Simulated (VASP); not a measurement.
# CsLaO3 (Pm-3m) in VASP: single point with LDA

Aim: the single point of CsLaO3 with LDA.

Everything below comes from runs of VASP 6.6.1. Logs are shortened: lines on timing, memory, paths and dates and some standing lists are left out, and cuts for length are marked.

## Step 1: The cell of the first run

The structure is cubic, space group Pm-3m (No. 221). Conventional cell: a = 4.550 Å, b = 4.550 Å, c = 4.550 Å, α = 90.00°, β = 90.00°, γ = 90.00°. Cs (site symmetry m-3m) has 12 O at 3.22 Å and 8 La at 3.94 Å within 4.2 Å. La (site symmetry m-3m) has 6 O at 2.28 Å within 3.0 Å. O (site symmetry 4/mmm) has 2 La at 2.28 Å within 3.0 Å.

## Step 2: Single point, LDA

INCAR reads:

```
ALGO = Normal
EDIFF = 1E-6
ENCUT = 600
GGA = CA
GGA_COMPAT = F
ISIF = 2
ISMEAR = -1
LASPH = T
LCHARG = F
LMAXMIX = 6
LREAL = F
LWAVE = F
NBANDS = 27
NELM = 200
PREC = Accurate
SIGMA = 0.05
```

KPOINTS reads:

```
k-points
0
Gamma
  6 6 6
```

POSCAR reads:

```
CsLaO3
1.0
    4.5503418799      0.0000000000      0.0000000000
    0.0000000000      4.5503418799      0.0000000000
    0.0000000000      0.0000000000      4.5503418799
Cs La O
1 1 3
Direct
    0.0000000000      0.0000000000      0.0000000000
    0.5000000000      0.5000000000      0.5000000000
    0.5000000000      0.5000000000      0.0000000000
    0.0000000000      0.5000000000      0.5000000000
    0.5000000000      0.0000000000      0.5000000000
```

Potentials or basis: VASP PAW LDA potentials, release 64 (Cs_sv, La, O).

On the command line:

```sh
$ cat potpaw_LDA.64/Cs_sv/POTCAR potpaw_LDA.64/La/POTCAR potpaw_LDA.64/O/POTCAR > POTCAR
$ mpirun -np 1 vasp_std > vasp.out
```

OUTCAR:

```text
EDIFF = 1E-6
   ENCUT = 600
   GGA = CA
   ISIF = 2
   ISMEAR = -1
   LASPH = T
   LREAL = F
   NELM = 200
   PREC = Accurate

 ion  position               nearest neighbor table
   1  0.000  0.000  0.000-
   2  0.500  0.500  0.500-   3 2.28   4 2.28   5 2.28   3 2.28   5 2.28   4 2.28
   3  0.500  0.500  0.000-   2 2.28   2 2.28
   4  0.000  0.500  0.500-   2 2.28   2 2.28
   5  0.500  0.000  0.500-   2 2.28   2 2.28

  LATTYP: Found a simple cubic cell.
 ALAT       =     4.5503418799

  Lattice vectors:

 A1 = (   4.5503418799,   0.0000000000,   0.0000000000)
 A2 = (   0.0000000000,   4.5503418799,   0.0000000000)
 A3 = (   0.0000000000,   0.0000000000,   4.5503418799)

Analysis of symmetry for initial positions (statically):
=====================================================================
 Subroutine PRICEL returns:
 Original cell was already a primitive cell.

 Routine SETGRP: Setting up the symmetry group for a
 simple cubic supercell.

 Subroutine GETGRP returns: Found 48 space group operations
 (whereof 48 operations were pure point group operations)
 out of a pool of 48 trial point group operations.

The static configuration has the point symmetry O_h .

Analysis of symmetry for dynamics (positions and initial velocities):
=====================================================================
 Subroutine PRICEL returns:
 Original cell was already a primitive cell.

 Routine SETGRP: Setting up the symmetry group for a
 simple cubic supercell.

 Subroutine GETGRP returns: Found 48 space group operations
 (whereof 48 operations were pure point group operations)
 out of a pool of 48 trial point group operations.

The dynamic configuration has the point symmetry O_h .

 Subroutine INISYM returns: Found 48 space group operations
 (whereof 48 operations are pure point group operations),
 and found     1 'primitive' translations

----------------------------------------------------------------------------------------

                                     Primitive cell

  volume of cell :      94.2176

  direct lattice vectors                    reciprocal lattice vectors
     4.550341880  0.000000000  0.000000000     0.219763707  0.000000000  0.000000000
     0.000000000  4.550341880  0.000000000     0.000000000  0.219763707  0.000000000
     0.000000000  0.000000000  4.550341880     0.000000000  0.000000000  0.219763707

  length of vectors
     4.550341880  4.550341880  4.550341880     0.219763707  0.219763707  0.219763707

  position of ions in fractional coordinates (direct lattice)
     0.000000000  0.000000000  0.000000000
     0.500000000  0.500000000  0.500000000
     0.500000000  0.500000000  0.000000000
     0.000000000  0.500000000  0.500000000
     0.500000000  0.000000000  0.500000000

  ion indices of the primitive-cell ions
   primitive index   ion index
                 1           1
                 2           2
                 3           3
                 4           4
                 5           5

----------------------------------------------------------------------------------------

 KPOINTS: k-points

Automatic generation of k-mesh.
 Grid dimensions read from file:
 generate k-points for:    6    6    6

 Generating k-lattice:

  Cartesian coordinates                     Fractional coordinates (reciprocal lattice)
     0.036627285  0.000000000  0.000000000     0.166666667  0.000000000  0.000000000
     0.000000000  0.036627285  0.000000000     0.000000000  0.166666667  0.000000000
     0.000000000  0.000000000  0.036627285     0.000000000  0.000000000  0.166666667

  Length of vectors
     0.036627285  0.036627285  0.036627285

  Shift w.r.t. Gamma in fractional coordinates (k-lattice)
     0.000000000  0.000000000  0.000000000

 Subroutine IBZKPT returns following result:
 ===========================================

 Found     20 irreducible k-points:

 Following reciprocal coordinates:
            Coordinates               Weight
  0.000000  0.000000  0.000000      1.000000
  0.166667  0.000000  0.000000      6.000000
  0.333333  0.000000  0.000000      6.000000
  0.500000  0.000000  0.000000      3.000000
  0.166667  0.166667  0.000000     12.000000
  0.333333  0.166667  0.000000     24.000000
[... 12 lines left out ...]
  0.500000  0.500000  0.333333      6.000000
  0.500000  0.500000  0.500000      1.000000
   k-points           NKPTS =     20   k-points in BZ     NKDIM =     20   number of bands    NBANDS=     27
   number of dos      NEDOS =    301   number of ions     NIONS =      5
   total plane-waves  NPLWV =  46656
   dimension x,y,z NGX =    36 NGY =   36 NGZ =   36
   dimension x,y,z NGXF=    72 NGYF=   72 NGZF=   72
   ions per type =               1   1   3
   NGX,Y,Z   is equivalent  to a cutoff of  13.15, 13.15, 13.15 a.u.
   NGXF,Y,Z  is equivalent  to a cutoff of  26.31, 26.31, 26.31 a.u.
 SYSTEM =  unknown system
   PREC   = accura    normal or accurate (medium, high low for compatibility)
   ISTART =      0    job   : 0-new  1-cont  2-samecut
   ICHARG =      2    charge: 1-file 2-atom 10-const
   ISPIN  =      1    spin polarized calculation?
   LNONCOLLINEAR =      F non collinear calculations
   LSORBIT =      F    spin-orbit coupling
   LASPH  =      T    aspherical Exc in radial PAW
   ENCUT  =  600.0 eV  44.10 Ry    6.64 a.u.   9.09  9.09  9.09*2*pi/ulx,y,z
   NELM   =    200;   NELMIN=  2; NELMDL= -5     # of ELM steps
   EDIFF  = 0.1E-05   stopping-criterion for ELM
   LREAL  =      F    real-space projection
   EDIFFG = 0.1E-04   stopping-criterion for IOM
   NSW    =      0    number of steps for IOM
   IBRION =     -1    ionic relax: 0-MD 1-quasi-New 2-CG
   NFREE  =      0    steps in history (QN), initial steepest desc. (CG)
   ISIF   =      2    stress and relaxation
   ISYM   =      2    0-nonsym 1-usesym 2-fastsym
   POTIM  = 0.5000    time-step for ionic-motion
   TEBEG  =    0.0;   TEEND  =   0.0 temperature during run
   PSTRESS=    0.0 pullay stress
   NELECT =      38.0000    total number of electrons
   NUPDOWN=      -1.0000    fix difference up-down
   EMIN   =  10.00;   EMAX   =-10.00  energy-range for DOS
   EFERMI =   0.00;   METHOD = LEGACY
   ISMEAR =    -1;   SIGMA  =   0.05  broadening in eV -4-tet -1-fermi 0-gaus
   EFERMI_NEDOS =   21; number of points for ismear=-14 and -15
   IALGO  =     38    algorithm
   IMIX   =      4    mixing-type and parameters
     AMIX     =   0.40;   BMIX     =  1.00
     AMIX_MAG =   1.60;   BMIX_MAG =  1.00
  volume/ion in A,a.u.               =      18.84       127.16
  Fermi-wavevector in a.u.,A,eV,Ry     =   1.209554  2.285726 19.905614  1.463021
  Thomas-Fermi vector in A             =   2.345128
   LORBIT       =      0    0 simple, 1 ext, 2 COOP (PROOUT), +10 PAW based schemes
   GGA     = CA    functional components
   LHFCALC =     F    Hartree Fock is set to
   AEXX    =    0.0000 exact exchange contribution
   IVDW    =     0    specifies the selected vdW correction
   LEPSILON=     F    determine dielectric tensor
   LRPA    =     F    only Hartree local field effects (RPA)
 non-spin polarized calculation
  energy-cutoff  :      600.00
  volume of cell :       94.22
 maximum number of plane-waves:      3178
   NGX = 19   NGY = 19   NGZ = 19

 number of electron      38.0000015 magnetization

 Free energy of the ion-electron system (eV)
  ---------------------------------------------------
  ext. energy  EPLUGINS =         0.00000000
  ---------------------------------------------------
  free energy    TOTEN  =       -32.76753555 eV

  energy without entropy =      -32.68898298  energy(sigma->0) =      -32.72825927

 E-fermi :   1.8514     XC(G=0): -10.1537

 val. band max:        1.8409166621   @ k =   0.5000   0.3333   0.0000
 cond. band min:       1.8772578313   @ k =   0.1667   0.1667   0.0000
 fundamental gap:      0.0363411692
 Fermi energy:         1.8514434584

 k-point     1 :       0.0000    0.0000    0.0000
  band No.  band energies     occupation
      1     -26.8901      2.00000
      2     -16.7614      2.00000
      3     -13.4921      2.00000
      4     -13.4921      2.00000
      5     -12.9958      2.00000
      6     -11.2875      2.00000
[... 19 lines left out ...]
     26       8.3437      0.00000
     27       8.3437      0.00000

 k-point     2 :       0.1667    0.0000    0.0000
  band No.  band energies     occupation
      1     -26.8811      2.00000
      2     -16.7557      2.00000
      3     -13.9255      2.00000
      4     -13.4900      2.00000
      5     -13.1434      2.00000
      6     -11.2778      2.00000
[... 19 lines left out ...]
     26       8.4251      0.00000
     27       8.4576      0.00000

 k-point     3 :       0.3333    0.0000    0.0000
  band No.  band energies     occupation
      1     -26.8631      2.00000
      2     -16.7486      2.00000
      3     -14.5356      2.00000
      4     -13.4857      2.00000
      5     -13.2334      2.00000
      6     -11.2582      2.00000
[... 19 lines left out ...]
     26       8.4130      0.00000
     27       8.6957      0.00000

 k-point     4 :       0.5000    0.0000    0.0000
  band No.  band energies     occupation
      1     -26.8540      2.00000
      2     -16.7478      2.00000
      3     -14.7631      2.00000
      4     -13.4835      2.00000
      5     -13.2676      2.00000
      6     -11.2484      2.00000
[... 19 lines left out ...]
     26       8.3356      0.00000
     27       8.7462      0.00000

 k-point     5 :       0.1667    0.1667    0.0000
  band No.  band energies     occupation
      1     -26.8722      2.00000
      2     -16.7469      2.00000
      3     -13.9987      2.00000
      4     -13.8405      2.00000
      5     -13.2931      2.00000
      6     -11.2685      2.00000
[... 19 lines left out ...]
     26       8.4931      0.00000
     27       8.5790      0.00000

 k-point     6 :       0.3333    0.1667    0.0000
  band No.  band energies     occupation
      1     -26.8542      2.00000
      2     -16.7325      2.00000
      3     -14.5535      2.00000
      4     -13.9271      2.00000
      5     -13.3452      2.00000
      6     -11.2496      2.00000
[... 324 lines left out ...]
      1     -26.8096      2.00000
      2     -16.6638      2.00000
      3     -14.6013      2.00000
      4     -14.6013      2.00000
      5     -14.5397      2.00000
      6      -9.0774      2.00000
[... 19 lines left out ...]
     26       8.1080      0.00000
     27       8.1126      0.00000

 k-point    18 :       0.5000    0.3333    0.3333
  band No.  band energies     occupation
      1     -26.8005      2.00000
      2     -16.6515      2.00000
      3     -14.8297      2.00000
      4     -14.5955      2.00000
      5     -14.5664      2.00000
      6      -9.0703      2.00000
[... 19 lines left out ...]
     26       8.0515      0.00000
     27       8.0725      0.00000

 k-point    19 :       0.5000    0.5000    0.3333
  band No.  band energies     occupation
      1     -26.7915      2.00000
      2     -16.6401      2.00000
      3     -14.8308      2.00000
      4     -14.8308      2.00000
      5     -14.5748      2.00000
      6      -9.0356      2.00000
[... 19 lines left out ...]
     26       7.9605      0.00000
     27       7.9754      0.00000

 k-point    20 :       0.5000    0.5000    0.5000
  band No.  band energies     occupation
      1     -26.7825      2.00000
      2     -16.6323      2.00000
      3     -14.8245      2.00000
      4     -14.8245      2.00000
      5     -14.8245      2.00000
      6      -8.3592      2.00000
[... 19 lines left out ...]
     26       7.9125      0.00000
     27       7.9125      0.00000

------------------------ aborting loop because EDIFF is reached ----------------------------------------

  FORCE on cell =-STRESS in cart. coord.  units (eV):
  Direction    XX          YY          ZZ          XY          YZ          ZX
  --------------------------------------------------------------------------------------
  -------------------------------------------------------------------------------------
  Total       -1.1518001     -1.1518001     -1.1518001      0.0000000      0.0000000      0.0000000
  in kB      -19.5864442    -19.5864442    -19.5864442      0.0000000      0.0000000      0.0000000
  external PRESSURE =     -19.5864442 kB  Pullay stress =       0.0000000 kB

 VOLUME and BASIS-vectors are now :
 -----------------------------------------------------------------------------
  energy-cutoff  :      600.00
  volume of cell :       94.22
      direct lattice vectors                 reciprocal lattice vectors
     4.550341880  0.000000000  0.000000000     0.219763707  0.000000000  0.000000000
     0.000000000  4.550341880  0.000000000     0.000000000  0.219763707  0.000000000
     0.000000000  0.000000000  4.550341880     0.000000000  0.000000000  0.219763707

 POSITION                                       TOTAL-FORCE (eV/Angst)
 -----------------------------------------------------------------------------------
      0.00000      0.00000      0.00000         0.000000      0.000000      0.000000
      2.27517      2.27517      2.27517         0.000000      0.000000      0.000000
      2.27517      2.27517      0.00000         0.000000      0.000000      0.000000
      0.00000      2.27517      2.27517         0.000000      0.000000      0.000000
      2.27517      0.00000      2.27517         0.000000      0.000000      0.000000
 -----------------------------------------------------------------------------------
    total drift:                                0.000000      0.000000      0.000000

  FREE ENERGIE OF THE ION-ELECTRON SYSTEM (eV)
  ---------------------------------------------------
  free  energy   TOTEN  =       -32.7675355494 eV

  energy  without entropy=      -32.6889829834  energy(sigma->0) =      -32.72825927
```

It took 63 s on 1 thread of Intel Xeon (Emerald Rapids), shared host; peak memory 0.22 GiB.

What came out:

```
Free energy            : -32.7675 eV
Pressure               : -2.0 GPa
Band gap on the k mesh : zero (bands 19 and 20 overlap by 0.76 eV)
```

Caveat: spin-orbit coupling is left out, which moves the levels of the heavy elements.

The gap in the log of VASP goes by the Fermi energy; the results here count the filled bands.